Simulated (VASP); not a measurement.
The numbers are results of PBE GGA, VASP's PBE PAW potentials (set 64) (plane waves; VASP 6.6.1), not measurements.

VASP ran on this input.

**POSCAR**
```
SnGe62
1
   11.5673955220     0.0000000000     0.0000000000
    0.0000000000    11.5673955220    -0.0000000000
   -0.0000000000    -0.0000000000    11.5673955220
Ge Sn
62 1
Direct
  0.4974040000   0.0000100000  -0.0000220000
  0.6230580000   0.1231020000   0.1235080000
  0.7495680000   0.2486640000  -0.0022050000
  0.8741810000   0.3732330000   0.1270070000
  0.7523910000  -0.0024460000   0.2510560000
  0.8753860000   0.1271100000   0.3758850000
  0.0002540000   0.0010730000  -0.0006020000
  0.1260310000   0.1267230000   0.1248180000
  0.2523360000   0.2516100000   0.0025630000
  0.3732480000   0.3751120000   0.1273620000
  0.5007930000   0.5019130000   0.0024970000
  0.6233330000   0.6236380000   0.1269800000
  0.7521540000   0.7513690000  -0.0008120000
  0.8748070000   0.8755860000   0.1249800000
  0.2498830000  -0.0003420000   0.2519640000
  0.3733420000   0.1259950000   0.3760790000
  0.5022550000   0.2475580000   0.2507800000
  0.7475530000   0.4982480000   0.2515620000
  0.8732110000   0.6230850000   0.3742200000
  0.4999180000   0.0010480000   0.5015970000
  0.6237630000   0.1271710000   0.6224700000
  0.7493380000   0.2484070000   0.4991670000
  0.8747040000   0.3749900000   0.6245460000
  0.7484850000  -0.0015020000   0.7485810000
  0.8762150000   0.1245540000   0.8754450000
 -0.0000300000   0.4996290000   0.0012450000
  0.1252980000   0.6239540000   0.1274960000
  0.2485410000   0.7480850000   0.0006090000
  0.3749570000   0.8733200000   0.1229280000
  0.0002100000   0.2488830000   0.2478950000
  0.1249500000   0.3757000000   0.3725500000
  0.2500010000   0.4977920000   0.2515450000
  0.3763680000   0.6237400000   0.3728840000
  0.5022120000   0.7500930000   0.2480570000
  0.6229460000   0.8768110000   0.3752440000
 -0.0012670000   0.0004020000   0.4990130000
  0.1265460000   0.1249630000   0.6274660000
  0.2501080000   0.2521370000   0.4986730000
  0.3751140000   0.3750300000   0.6266600000
  0.6227370000   0.6267830000   0.6266130000
  0.7495030000   0.7475420000   0.5014170000
  0.8759490000   0.8772210000   0.6253190000
  0.2524800000  -0.0010160000   0.7491460000
  0.3762240000   0.1260680000   0.8761950000
  0.5020890000   0.2511490000   0.7509660000
  0.6268190000   0.3757690000   0.8739540000
  0.7517430000   0.4986460000   0.7510800000
  0.8751900000   0.6243680000   0.8732960000
  0.0020460000   0.7477740000   0.2516100000
  0.1259730000   0.8747990000   0.3758700000
 -0.0011520000   0.5019170000   0.4982950000
  0.1254230000   0.6248070000   0.6259180000
  0.2498730000   0.7523990000   0.5018730000
  0.3771130000   0.8724840000   0.6231780000
 -0.0001220000   0.2512450000   0.7492380000
  0.1253420000   0.3725900000   0.8757450000
  0.2509610000   0.4994470000   0.7480740000
  0.3745570000   0.6262640000   0.8754470000
  0.5020330000   0.7504180000   0.7482930000
  0.6254860000   0.8726350000   0.8762910000
 -0.0015850000   0.7521460000   0.7498600000
  0.1246910000   0.8730700000   0.8766310000
  0.6257320000   0.3747970000   0.3726300000
```

KPOINTS:
```
Automatic mesh
0
Gamma
1 1 1
0 0 0
```

**INCAR**
```
SYSTEM = SnGe62
PREC = Normal
ENCUT = 400
EDIFF = 1E-5
NELM = 100
ALGO = Fast
LREAL = Auto
LASPH = .TRUE.
ISMEAR = 0
SIGMA = 0.05
GGA = PE
LMAXMIX = 4
LWAVE = .FALSE.
LCHARG = .FALSE.
NELMIN = 4
ISYM = 0
NELECT = 253.0
ISPIN = 2
NUPDOWN = 1
MAGMOM = 63*0.0159
IBRION = 2
ISIF = 2
NSW = 60
EDIFFG = -0.03
```

POTCAR, in this order: Ge Sn (PBE.64 set). Program: vasp_gam.

Output

**OSZICAR**
```
...
RMM:   3    -0.270359198637E+03   -0.52331E-03   -0.48359E-03   689   0.115E-01    0.438E-02
RMM:   4    -0.270359235040E+03   -0.36403E-04   -0.57570E-04   652   0.421E-02    0.177E-02
RMM:   5    -0.270359246170E+03   -0.11130E-04   -0.12460E-04   623   0.189E-02    0.802E-03
RMM:   6    -0.270359246841E+03   -0.67115E-06   -0.20966E-05   431   0.776E-03
   8 F= -.27035925E+03 E0= -.27034448E+03  d E =-.183689E-01  mag=     1.0000
       N       E                     dE             d eps       ncg     rms          rms(c)
DAV:   1    -0.270361876057E+03   -0.26299E-02   -0.22178E+00   640   0.256E+00    0.381E-01
RMM:   2    -0.270371769710E+03   -0.98937E-02   -0.11801E-01   640   0.574E-01    0.143E-01
RMM:   3    -0.270373962074E+03   -0.21924E-02   -0.20122E-02   685   0.234E-01    0.897E-02
RMM:   4    -0.270374129030E+03   -0.16696E-03   -0.24487E-03   655   0.864E-02    0.365E-02
RMM:   5    -0.270374183101E+03   -0.54071E-04   -0.54994E-04   715   0.387E-02    0.176E-02
RMM:   6    -0.270374187213E+03   -0.41120E-05   -0.83641E-05   518   0.150E-02
   9 F= -.27037419E+03 E0= -.27035937E+03  d E =-.333093E-01  mag=     1.0000
       N       E                     dE             d eps       ncg     rms          rms(c)
DAV:   1    -0.270386705229E+03   -0.12522E-01   -0.67305E-01   704   0.142E+00    0.215E-01
RMM:   2    -0.270389859781E+03   -0.31546E-02   -0.36849E-02   640   0.324E-01    0.797E-02
RMM:   3    -0.270390552855E+03   -0.69307E-03   -0.62512E-03   687   0.131E-01    0.493E-02
RMM:   4    -0.270390601727E+03   -0.48871E-04   -0.74996E-04   652   0.484E-02    0.196E-02
RMM:   5    -0.270390615419E+03   -0.13693E-04   -0.16017E-04   635   0.210E-02    0.116E-02
RMM:   6    -0.270390616256E+03   -0.83658E-06   -0.25713E-05   433   0.864E-03
  10 F= -.27039062E+03 E0= -.27037589E+03  d E =-.164290E-01  mag=     1.0000
       N       E                     dE             d eps       ncg     rms          rms(c)
DAV:   1    -0.270392433452E+03   -0.18180E-02   -0.12644E+00   672   0.194E+00    0.297E-01
RMM:   2    -0.270398388351E+03   -0.59549E-02   -0.69659E-02   640   0.446E-01    0.110E-01
RMM:   3    -0.270399676488E+03   -0.12881E-02   -0.11607E-02   684   0.180E-01    0.674E-02
RMM:   4    -0.270399784583E+03   -0.10810E-03   -0.15167E-03   654   0.678E-02    0.263E-02
RMM:   5    -0.270399813592E+03   -0.29009E-04   -0.32208E-04   697   0.291E-02    0.166E-02
RMM:   6    -0.270399815186E+03   -0.15941E-05   -0.46506E-05   464   0.115E-02
  11 F= -.27039982E+03 E0= -.27038520E+03  d E =-.256280E-01  mag=     1.0000
       N       E                     dE             d eps       ncg     rms          rms(c)
DAV:   1    -0.270406488750E+03   -0.66752E-02   -0.71717E-01   704   0.151E+00    0.239E-01
RMM:   2    -0.270410014323E+03   -0.35256E-02   -0.40635E-02   640   0.354E-01    0.887E-02
RMM:   3    -0.270410734072E+03   -0.71975E-03   -0.66424E-03   681   0.142E-01    0.524E-02
RMM:   4    -0.270410795114E+03   -0.61041E-04   -0.90106E-04   652   0.535E-02    0.205E-02
RMM:   5    -0.270410813278E+03   -0.18164E-04   -0.20072E-04   664   0.231E-02    0.134E-02
RMM:   6    -0.270410813418E+03   -0.14047E-06   -0.25757E-05   428   0.898E-03
  12 F= -.27041081E+03 E0= -.27039627E+03  d E =-.109982E-01  mag=     1.0000
       N       E                     dE             d eps       ncg     rms          rms(c)
DAV:   1    -0.270411276462E+03   -0.46318E-03   -0.18215E-01   688   0.759E-01    0.121E-01
RMM:   2    -0.270412173163E+03   -0.89670E-03   -0.10364E-02   640   0.179E-01    0.451E-02
RMM:   3    -0.270412356339E+03   -0.18318E-03   -0.17061E-03   687   0.715E-02    0.267E-02
RMM:   4    -0.270412370212E+03   -0.13873E-04   -0.22601E-04   647   0.270E-02    0.107E-02
RMM:   5    -0.270412374301E+03   -0.40888E-05   -0.48856E-05   469   0.118E-02
  13 F= -.27041237E+03 E0= -.27039787E+03  d E =-.125591E-01  mag=     1.0000
       N       E                     dE             d eps       ncg     rms          rms(c)
DAV:   1    -0.270415199401E+03   -0.28292E-02   -0.29014E-01   688   0.957E-01    0.148E-01
RMM:   2    -0.270416436289E+03   -0.12369E-02   -0.14654E-02   640   0.213E-01    0.574E-02
RMM:   3    -0.270416705694E+03   -0.26940E-03   -0.25538E-03   686   0.861E-02    0.337E-02
RMM:   4    -0.270416723263E+03   -0.17568E-04   -0.30733E-04   649   0.321E-02    0.122E-02
RMM:   5    -0.270416729395E+03   -0.61321E-05   -0.68866E-05   510   0.142E-02
  14 F= -.27041673E+03 E0= -.27040226E+03  d E =-.435509E-02  mag=     1.0000
       N       E                     dE             d eps       ncg     rms          rms(c)
DAV:   1    -0.270417003742E+03   -0.28048E-03   -0.48009E-02   720   0.389E-01    0.598E-02
RMM:   2    -0.270417214935E+03   -0.21119E-03   -0.24828E-03   640   0.876E-02    0.238E-02
RMM:   3    -0.270417261049E+03   -0.46114E-04   -0.43784E-04   691   0.355E-02    0.147E-02
RMM:   4    -0.270417263525E+03   -0.24758E-05   -0.52947E-05   472   0.133E-02
  15 F= -.27041726E+03 E0= -.27040281E+03  d E =-.488922E-02  mag=     1.0000
       N       E                     dE             d eps       ncg     rms          rms(c)
DAV:   1    -0.270419173313E+03   -0.19123E-02   -0.18444E-01   672   0.763E-01    0.124E-01
RMM:   2    -0.270419982340E+03   -0.80903E-03   -0.96979E-03   640   0.172E-01    0.467E-02
RMM:   3    -0.270420158078E+03   -0.17574E-03   -0.16645E-03   683   0.697E-02    0.271E-02
RMM:   4    -0.270420171353E+03   -0.13276E-04   -0.21798E-04   650   0.264E-02    0.980E-03
RMM:   5    -0.270420175663E+03   -0.43094E-05   -0.46801E-05   469   0.116E-02
  16 F= -.27042018E+03 E0= -.27040573E+03  d E =-.291214E-02  mag=     1.0000
       N       E                     dE             d eps       ncg     rms          rms(c)
DAV:   1    -0.270420374211E+03   -0.20286E-03   -0.36039E-02   704   0.337E-01    0.544E-02
RMM:   2    -0.270420536270E+03   -0.16206E-03   -0.19280E-03   640   0.769E-02    0.209E-02
RMM:   3    -0.270420571300E+03   -0.35030E-04   -0.33276E-04   685   0.311E-02    0.126E-02
RMM:   4    -0.270420573707E+03   -0.24068E-05   -0.43746E-05   460   0.118E-02
  17 F= -.27042057E+03 E0= -.27040614E+03  d E =-.331018E-02  mag=     1.0000
       N       E                     dE             d eps       ncg     rms          rms(c)
DAV:   1    -0.270421975411E+03   -0.14041E-02   -0.16049E-01   672   0.686E-01    0.104E-01
RMM:   2    -0.270422622925E+03   -0.64751E-03   -0.75597E-03   640   0.147E-01    0.409E-02
RMM:   3    -0.270422768529E+03   -0.14560E-03   -0.13532E-03   688   0.604E-02    0.246E-02
RMM:   4    -0.270422778496E+03   -0.99669E-05   -0.17781E-04   647   0.231E-02    0.884E-03
RMM:   5    -0.270422782021E+03   -0.35254E-05   -0.35886E-05   457   0.101E-02
  18 F= -.27042278E+03 E0= -.27040835E+03  d E =-.220831E-02  mag=     1.0000
       N       E                     dE             d eps       ncg     rms          rms(c)
DAV:   1    -0.270423052712E+03   -0.27422E-03   -0.63230E-02   704   0.431E-01    0.646E-02
RMM:   2    -0.270423311909E+03   -0.25920E-03   -0.30108E-03   640   0.928E-02    0.258E-02
RMM:   3    -0.270423370628E+03   -0.58719E-04   -0.54234E-04   691   0.382E-02    0.160E-02
RMM:   4    -0.270423374527E+03   -0.38983E-05   -0.70993E-05   499   0.146E-02
  19 F= -.27042337E+03 E0= -.27040895E+03  d E =-.280082E-02  mag=     1.0000
       N       E                     dE             d eps       ncg     rms          rms(c)
DAV:   1    -0.270424396439E+03   -0.10258E-02   -0.15768E-01   656   0.685E-01    0.100E-01
RMM:   2    -0.270425023345E+03   -0.62691E-03   -0.73440E-03   640   0.146E-01    0.404E-02
RMM:   3    -0.270425171224E+03   -0.14788E-03   -0.13649E-03   687   0.600E-02    0.251E-02
RMM:   4    -0.270425180905E+03   -0.96816E-05   -0.16405E-04   638   0.223E-02    0.995E-03
RMM:   5    -0.270425184415E+03   -0.35098E-05   -0.34347E-05   449   0.101E-02
  20 F= -.27042518E+03 E0= -.27041079E+03  d E =-.180989E-02  mag=     1.0000
```

### OUTCAR
```
------------------------ aborting loop because EDIFF is reached ----------------------------------------
  FORCE on cell =-STRESS in cart. coord.  units (eV):
  Direction    XX          YY          ZZ          XY          YZ          ZX
  --------------------------------------------------------------------------------------
  Total       20.7173378     20.7057113     20.7102129      0.5304989     -0.4924600      0.5388391
  in kB       21.4455789     21.4335436     21.4382035      0.5491466     -0.5097706      0.5577800
  external PRESSURE =      21.4391087 kB  Pullay stress =       0.0000000 kB
  volume of cell :     1547.77
      direct lattice vectors                 reciprocal lattice vectors
    11.567395522  0.000000000  0.000000000     0.086449884  0.000000000  0.000000000
     0.000000000 11.567395522  0.000000000     0.000000000  0.086449884  0.000000000
     0.000000000  0.000000000 11.567395522     0.000000000  0.000000000  0.086449884
 POSITION                                       TOTAL-FORCE (eV/Angst)
 -----------------------------------------------------------------------------------
      5.78078     11.56539      0.00167         0.006231     -0.005900      0.002210
      7.23450      1.47251      1.47753        -0.006364      0.010387      0.015882
      8.66131      2.90330      0.00900         0.002228      0.004563      0.008129
     10.09036      4.33323      1.47767        -0.006317     -0.003069      0.006227
      8.66434      0.00592      2.90945        -0.005991      0.002441     -0.000476
     10.09485      1.47383      4.33717        -0.013162      0.009942      0.003900
      0.00551     11.56195     11.56682         0.007465     -0.001697     -0.006839
      1.42311      1.44891      1.45079        -0.001737     -0.001368     -0.001234
      2.88459      2.87084     11.56087        -0.000981     -0.008795     -0.000274
      4.31367      4.33743      1.42576         0.002356      0.001703     -0.009838
      5.79078      5.77620     11.56710         0.004280     -0.006252     -0.003146
      7.22875      7.25688      1.42138         0.001572     -0.004349     -0.000997
      8.69876      8.68455     11.56070         0.001889      0.003844     -0.008652
     10.11947     10.14504      1.45139         0.003169      0.002712      0.002474
      2.88185     11.55602      2.87253        -0.004105      0.000409     -0.005255
      4.30942      1.41984      4.34140         0.008767     -0.003686     -0.004031
      5.69930      2.89220      2.89917         0.008900      0.016978      0.007864
      8.66998      5.86965      2.89675        -0.001580     -0.011733      0.009360
     10.14598      7.25463      4.34065         0.008507     -0.004224     -0.002353
      5.79280     11.56530      5.77740         0.003185     -0.002567      0.001578
      7.23028      1.42133      7.25816         0.003132      0.003432     -0.010217
      8.67475      2.89685      5.87053        -0.019492      0.008263     -0.005912
     10.15081      4.33793      7.25844        -0.001767      0.000405     -0.006720
      8.69597     11.55665      8.68834        -0.001228     -0.005722     -0.000743
     10.11841      1.44610     10.14835         0.002778      0.000446      0.006999
      0.00165      5.78258      0.00146        -0.000398      0.000524     -0.001093
      1.45748      7.25393      1.44444         0.004497      0.004054     -0.007326
      2.90554      8.65893     11.53323        -0.000629      0.000263      0.001942
      4.31119     10.10675      1.44413        -0.002257      0.002076     -0.010323
     11.56016      2.90428      2.90684        -0.000383      0.012123      0.004349
      1.44685      4.34362      4.34534        -0.000914     -0.000316     -0.003313
      2.90141      5.77366      2.89594        -0.008043     -0.010229     -0.010982
      4.44626      7.12517      4.35528        -0.011415      0.005385     -0.005351
      5.79686      8.66947      2.89445         0.001378      0.002993     -0.009699
      7.22484     10.11993      4.34713         0.003311      0.006214      0.000462
      0.00273     11.56276      5.78922        -0.002760      0.003259      0.005844
      1.45870      1.43946      7.25985         0.001700     -0.009237     -0.006968
      2.89753      2.89204      5.77634        -0.000973     -0.011534     -0.005379
      4.44210      4.35239      7.12756        -0.000917     -0.012941      0.002008
      7.21422      7.12184      7.12841         0.008573      0.004001      0.008745
      8.67421      8.66534      5.77590         0.007858      0.007499     -0.004746
     10.12342     10.10783      7.25807         0.011321     -0.002261      0.000427
      2.90903     11.53063      8.66363        -0.006768     -0.001078     -0.003472
      4.31260      1.44130     10.11156         0.003849      0.000754      0.000134
      5.79643      2.89355      8.67140         0.001486     -0.017674      0.003777
      7.22427      4.34377     10.12516        -0.000028      0.001970     -0.005406
      8.67767      5.77029      8.67182         0.007188     -0.007621      0.005939
     10.12666      7.25368     10.11319         0.008263      0.003724     -0.006273
      0.00970      8.68489      2.87336         0.003226     -0.004296     -0.006679
      1.46203     10.10482      4.32240         0.000223     -0.005453      0.004414
      0.00699      5.77780      5.77876        -0.006004     -0.007414     -0.003486
      1.47626      7.20718      7.20954        -0.012154      0.009160     -0.002782
      2.95244      8.61580      5.76085         0.006549     -0.000468      0.017326
      4.36290     10.09325      7.20611        -0.003218      0.007722      0.011764
      0.01052      2.86735      8.68886        -0.001608      0.000668      0.001319
      1.46256      4.31772     10.10783        -0.000593      0.010610      0.001166
      2.95095      5.75771      8.61740        -0.000750      0.015925      0.004899
      4.36060      7.20403     10.09391        -0.003279      0.010646      0.013594
      5.80762      8.61569      8.61806        -0.013694     -0.004456      0.002964
      7.24698     10.10495     10.10981        -0.004555     -0.005628     -0.009150
      0.03382      8.66050      8.66318         0.004848     -0.001827      0.002555
      1.44371     10.12299     10.12418         0.011829     -0.011264     -0.002255
      6.91184      4.65643      4.65649        -0.006493     -0.002035      0.013116
 -----------------------------------------------------------------------------------
    total drift:                                0.083434     -0.058113     -0.003976
  FREE ENERGIE OF THE ION-ELECTRON SYSTEM (eV)
  ---------------------------------------------------
  free  energy   TOTEN  =      -270.4251844149 eV

  energy  without entropy=     -270.3963871023  energy(sigma->0) =     -270.41078576

 reached required accuracy - stopping structural energy minimisation
```
(Selected blocks of OUTCAR.)

File CONTCAR:
```
SnGe62
   1.00000000000000
    11.5673955220000000    0.0000000000000000    0.0000000000000000
     0.0000000000000000   11.5673955220000000    0.0000000000000000
     0.0000000000000000    0.0000000000000000   11.5673955220000000
  Ge              Sn
    62     1
Direct
     0.4997476792202291    0.9998263087088308    0.0001446681696171
     0.6254218121592074    0.1272981486399151    0.1277322957959783
     0.7487691800068038    0.2509897068645494    0.0007778676298464
     0.8723105984826072    0.3746071416120020    0.1277440272280027
     0.7490309548566391    0.0005116121950821    0.2515217642110784
     0.8726986575547593    0.1274124608447139    0.3749479551516787
     0.0004767694444485    0.9995295053081853    0.9999504460089707
     0.1230274311256259    0.1252581426494292    0.1254205610546293
     0.2493728833283867    0.2481839621653402    0.9994357512302205
     0.3729165888272531    0.3749702233906037    0.1232571323201321
     0.5006121028068855    0.4993517705936734    0.9999741587912351
     0.6249242002681219    0.6273561303843121    0.1228783063960987
     0.7520067312621292    0.7507783930662303    0.9994211898487853
     0.8748268074563317    0.8770374736389723    0.1254728309211778
     0.2491355402559463    0.9990169098051656    0.2483301024316485
     0.3725491452494746    0.1227446948522984    0.3753138212296779
     0.4927036002043892    0.2500305709835107    0.2506332463098480
     0.7495183486181882    0.5074307462204609    0.2504240855168832
     0.8771189007619241    0.6271617224262744    0.3752484249823794
     0.5007870170512033    0.9998186866609360    0.4994557797295724
     0.6250568398632428    0.1228741796076714    0.6274670816501866
     0.7499310057449358    0.2504321774403614    0.5075067232624725
     0.8775365171100732    0.3750135689614825    0.6274916094041549
     0.7517659790659508    0.9990714584855573    0.7511062172136493
     0.8747353856348583    0.1250151705452454    0.8773241110297652
     0.0001424988316075    0.4999033720490623    0.0001258316414456
     0.1259985958895018    0.6271012269917146    0.1248717168352090
     0.2511836602075149    0.7485639105331141    0.9970464289463151
     0.3727018874274333    0.8737270288747160    0.1248446440637728
     0.9993746458240172    0.2510750216462748    0.2512959163372824
     0.1250799400248001    0.3755056101880085    0.3756544353855782
     0.2508262205598897    0.4991320836432244    0.2503535570596091
     0.3843789025896387    0.6159703542265950    0.3765131383330504
     0.5011376296120541    0.7494748170031886    0.2502248853608682
     0.6245863403588832    0.8748667767306664    0.3758088941244381
     0.0002358671235854    0.9995992223424836    0.5004777591036306
     0.1261042572560540    0.1244412557011455    0.6276135507385043
     0.2504910148301492    0.2500161745946394    0.4993641261182193
     0.3840190918907332    0.3762640099257651    0.6161770878873438
     0.6236684697351947    0.6156823539040557    0.6162504881353054
     0.7498846126870135    0.7491177110030743    0.4993258750516312
     0.8751683108350644    0.8738206993444900    0.6274593039956370
     0.2514855438976050    0.9968216865321969    0.7489701234644213
     0.3728236685476492    0.1246003698218877    0.8741429935092900
     0.5011010716831301    0.2501474524046421    0.7496411413525612
     0.6245373012445782    0.3755182104002390    0.8753192042600023
     0.7501836871372944    0.4988411212092891    0.7496782448808678
     0.8754486440626784    0.6270793969512469    0.8742837806674382
     0.0008387727689135    0.7508077139236584    0.2484016200305160
     0.1263922119562871    0.8735603632950719    0.3736712021831617
     0.0006045237674100    0.4994897480923168    0.4995732836817611
     0.1276227309363800    0.6230599142444310    0.6232638905793575
     0.2552381951672102    0.7448352278155415    0.4980251100529840
     0.3771718446545782    0.8725606069887211    0.6229675925414730
     0.0009096439162596    0.2478822025812155    0.7511509832944752
     0.1264385083418646    0.3732667335276668    0.8738210937503555
     0.2551089417700680    0.4977533846384220    0.7449733962992682
     0.3769734448623767    0.6227878026503879    0.8726177520332826
     0.5020676468221649    0.7448256497422060    0.7450306483417555
     0.6265006108132160    0.8735713636344568    0.8739918602872464
     0.0029234305309359    0.7486990043168157    0.7489308667070105
     0.1248087645520468    0.8751313753421468    0.8752344747905271
     0.5975281905245987    0.4025481771344106    0.4025529406567119
```

The cell is charged, with a uniform compensating background. The supercell is sampled at Γ alone, which is coarse: total energies, pressure and levels can be off, energies of defects by several tenths of an eV.

The cell is a supercell of Ge (diamond) with an Sn atom beside an empty Ge site, charge -1: an end point for the hop of Sn into the vacancy. On relaxing, Sn moves part of the way towards the empty site. In the spin-up channel the highest filled and lowest empty levels lie at 3.1783 and 3.1788 eV, so the smearing spreads one electron over both, which can hide a Jahn–Teller distortion.
